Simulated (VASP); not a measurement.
Al12W (sg204): the formation energy from VASP (plane waves, PAW) at several levels of theory. The references are the elements' solids at the same level; no temperature or zero-point terms are added.  Spin-orbit coupling is left out; much of its effect on W cancels between the compound and bcc W.

| level | formation energy (eV/atom) |
|---|---|
| PBEsol | -0.068 |
| r2SCAN | -0.068 |

The cell of the PBEsol run:

```cif
data_Al24W2
_chemical_formula_sum 'Al24 W2'
_space_group_name_H-M_alt 'Im-3'
_space_group_IT_number 204
_space_group_name_Hall '-I 2 2 3'
_cell_length_a 7.53635
_cell_length_b 7.53635
_cell_length_c 7.53635
_cell_angle_alpha 90.000
_cell_angle_beta 90.000
_cell_angle_gamma 90.000
loop_
_atom_site_label
_atom_site_type_symbol
_atom_site_symmetry_multiplicity
_atom_site_Wyckoff_symbol
_atom_site_fract_x
_atom_site_fract_y
_atom_site_fract_z
_atom_site_occupancy
Al1 Al 24 g 0.00000 0.30943 0.18499 1
W1 W 2 a 0.00000 0.00000 0.00000 1
```
(The calculation used a cell of 13 atoms; values per cell refer to that cell.)

Only levels that ran to the end are used. Left out are those held back, those with too coarse a band path, GW runs whose mesh misses a band edge, hybrids' fits of cells that aren't cubic and levels without matching references; a question may draw on a part of the rest.
